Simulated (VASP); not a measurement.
A VASP calculation is set up with these files.

POSCAR:
```
Lu
1
    1.7850000000    -3.0917110000     0.0000000000
    1.7850000000     3.0917110000     0.0000000000
    0.0000000000     0.0000000000     5.6610000000
Lu
2
Direct
  0.3333330000   0.6666670000   0.2500000000
  0.6666670000   0.3333330000   0.7500000000
```

INCAR:
```
SYSTEM = Lu
PREC = Accurate
ENCUT = 400
EDIFF = 1E-6
NELM = 100
ALGO = Normal
LREAL = .FALSE.
LASPH = .TRUE.
ISMEAR = -1
SIGMA = 1.0
GGA = PE
LMAXMIX = 6
LWAVE = .FALSE.
LCHARG = .FALSE.
ISIF = 2
```

KPOINTS:
```
Automatic mesh
0
Gamma
9 9 5
0 0 0
```

POTCAR, in this order: Lu_3 (PBE.64 set). Program: vasp_std.

Output

File standard output:
```
...
 WAVECAR not read
 entering main loop
       N       E                     dE             d eps       ncg     rms          rms(c)
DAV:   1     0.369873025695E+02    0.36987E+02   -0.78754E+03  1685   0.133E+03
DAV:   2    -0.954999767125E+01   -0.46537E+02   -0.44290E+02  1577   0.641E+02
DAV:   3    -0.122539920719E+02   -0.27040E+01   -0.25212E+01  1622   0.582E+01
DAV:   4    -0.125586633268E+02   -0.30467E+00   -0.27719E+00  1757   0.134E+01
DAV:   5    -0.125962461356E+02   -0.37583E-01   -0.33648E-01  1569   0.241E+00    0.239E+01
DAV:   6    -0.126179114316E+02   -0.21665E-01   -0.98938E-02  1595   0.365E+00    0.142E+01
DAV:   7    -0.126387158132E+02   -0.20804E-01   -0.61595E-02  1584   0.439E+00    0.304E-01
DAV:   8    -0.126400383340E+02   -0.13225E-02   -0.16814E-02  1555   0.776E-01    0.990E-02
DAV:   9    -0.126408504540E+02   -0.81212E-03   -0.82046E-03  1624   0.289E-01    0.234E-02
DAV:  10    -0.126413009448E+02   -0.45049E-03   -0.45149E-03  1574   0.969E-02    0.217E-02
DAV:  11    -0.126415826938E+02   -0.28175E-03   -0.28072E-03   908   0.530E-02    0.181E-03
DAV:  12    -0.126417794033E+02   -0.19671E-03   -0.19592E-03   843   0.362E-02    0.152E-03
DAV:  13    -0.126419113543E+02   -0.13195E-03   -0.13159E-03   818   0.369E-02    0.914E-04
DAV:  14    -0.126420245726E+02   -0.11322E-03   -0.11282E-03   768   0.266E-02    0.864E-04
DAV:  15    -0.126421178326E+02   -0.93260E-04   -0.92941E-04   763   0.249E-02    0.117E-03
DAV:  16    -0.126421823187E+02   -0.64486E-04   -0.64282E-04   753   0.258E-02    0.133E-03
DAV:  17    -0.126422292756E+02   -0.46957E-04   -0.46874E-04   738   0.159E-02    0.129E-03
DAV:  18    -0.126422663732E+02   -0.37098E-04   -0.37055E-04   723   0.177E-02    0.138E-03
DAV:  19    -0.126422953131E+02   -0.28940E-04   -0.28804E-04   708   0.121E-02    0.327E-03
DAV:  20    -0.126423182926E+02   -0.22979E-04   -0.23120E-04   678   0.135E-02    0.269E-03
DAV:  21    -0.126423366256E+02   -0.18333E-04   -0.18251E-04   678   0.140E-02    0.852E-04
DAV:  22    -0.126423512292E+02   -0.14604E-04   -0.14609E-04   663   0.871E-03    0.964E-04
DAV:  23    -0.126423635357E+02   -0.12307E-04   -0.12304E-04   648   0.972E-03    0.791E-04
DAV:  24    -0.126423734880E+02   -0.99523E-05   -0.99519E-05   648   0.802E-03    0.981E-04
DAV:  25    -0.126423821112E+02   -0.86231E-05   -0.86108E-05   648   0.765E-03    0.794E-04
DAV:  26    -0.126423891234E+02   -0.70122E-05   -0.70127E-05   648   0.719E-03    0.100E-03
DAV:  27    -0.126423947674E+02   -0.56441E-05   -0.60364E-05   633   0.676E-03    0.104E-03
DAV:  28    -0.126423991682E+02   -0.44007E-05   -0.44054E-05   633   0.642E-03    0.105E-03
DAV:  29    -0.126424030577E+02   -0.38895E-05   -0.38940E-05   603   0.539E-03    0.990E-04
DAV:  30    -0.126424054688E+02   -0.24111E-05   -0.24139E-05   598   0.626E-03    0.109E-03
DAV:  31    -0.126424090767E+02   -0.36079E-05   -0.36066E-05   558   0.536E-03    0.103E-03
DAV:  32    -0.126424110637E+02   -0.19870E-05   -0.19876E-05   568   0.379E-03    0.109E-03
DAV:  33    -0.126424120836E+02   -0.10199E-05   -0.10202E-05   558   0.400E-03    0.104E-03
DAV:  34    -0.126424128651E+02   -0.78145E-06   -0.78328E-06   543   0.349E-03

 -----------------------------------------------------------------------------
|                                                                             |
|           W    W    AA    RRRRR   N    N  II  N    N   GGGG   !!!           |
|           W    W   A  A   R    R  NN   N  II  NN   N  G    G  !!!           |
|           W    W  A    A  R    R  N N  N  II  N N  N  G       !!!           |
|           W WW W  AAAAAA  RRRRR   N  N N  II  N  N N  G  GGG   !            |
|           WW  WW  A    A  R   R   N   NN  II  N   NN  G    G                |
|           W    W  A    A  R    R  N    N  II  N    N   GGGG   !!!           |
|                                                                             |
|     Your highest band is occupied at some k-points! Unless you are          |
|     performing a calculation for an insulator or semiconductor, without     |
|     unoccupied bands, you have included TOO FEW BANDS!! Please increase     |
|     the parameter NBANDS in file INCAR to ensure that the highest band      |
|     is unoccupied at all k-points. It is always recommended to include      |
|     a few unoccupied bands to accelerate the convergence of                 |
|     molecular-dynamics runs (even for insulators or semiconductors),        |
|     since the presence of unoccupied bands improves wavefunction            |
|     prediction and helps to suppress 'band-crossings'.                      |
|                                                                             |
 -----------------------------------------------------------------------------

   1 F= -.12642413E+02 E0= -.94576054E+01  d E =-.636962E+01
```

### OUTCAR
```
------------------------ aborting loop because EDIFF is reached ----------------------------------------
  FORCE on cell =-STRESS in cart. coord.  units (eV):
  Direction    XX          YY          ZZ          XY          YZ          ZX
  --------------------------------------------------------------------------------------
  Total        0.4512744      0.4512745      1.2181027      0.0000000     -0.0000000      0.0000000
  in kB       11.5715352     11.5715375     31.2344755      0.0000000     -0.0000000      0.0000000
  external PRESSURE =      18.1258494 kB  Pullay stress =       0.0000000 kB
  volume of cell :       62.48
      direct lattice vectors                 reciprocal lattice vectors
     1.785000000 -3.091711000  0.000000000     0.280112045 -0.161722748  0.000000000
     1.785000000  3.091711000  0.000000000     0.280112045  0.161722748  0.000000000
     0.000000000  0.000000000  5.661000000     0.000000000  0.000000000  0.176647235
 POSITION                                       TOTAL-FORCE (eV/Angst)
 -----------------------------------------------------------------------------------
      1.78500      1.03057      1.41525        -0.000000      0.000000      0.000000
      1.78500     -1.03057      4.24575         0.000000      0.000000      0.000000
 -----------------------------------------------------------------------------------
    total drift:                                0.000000      0.000075     -0.000009
  FREE ENERGIE OF THE ION-ELECTRON SYSTEM (eV)
  ---------------------------------------------------
  free  energy   TOTEN  =       -12.6424128651 eV

  energy  without entropy=       -6.2727978364  energy(sigma->0) =       -9.45760535
```
(Selected blocks of OUTCAR.)

**Question.** From input and log, find the fault in this run and mend it.

**Answer.** The cause: SIGMA is far too large. The run ends without an error. Against the sound run, the energy per atom (σ→0) drops by 0.292 eV/atom; the pressure increases by 4.26 GPa. To mend it, set ISMEAR = 1, set SIGMA = 0.1.

The mended run (PBE GGA, plane waves, VASP's PBE PAW potentials (set 64)) converges, and its OSZICAR ends with
```
   1 F= -.88748515E+01 E0= -.88743098E+01  d E =-.162520E-02
```

The compound is Lu in the hcp structure. The cell was not relaxed at this level. The warning about the occupied highest band comes from the wide smearing: the mended run has the same number of bands and doesn't give it.
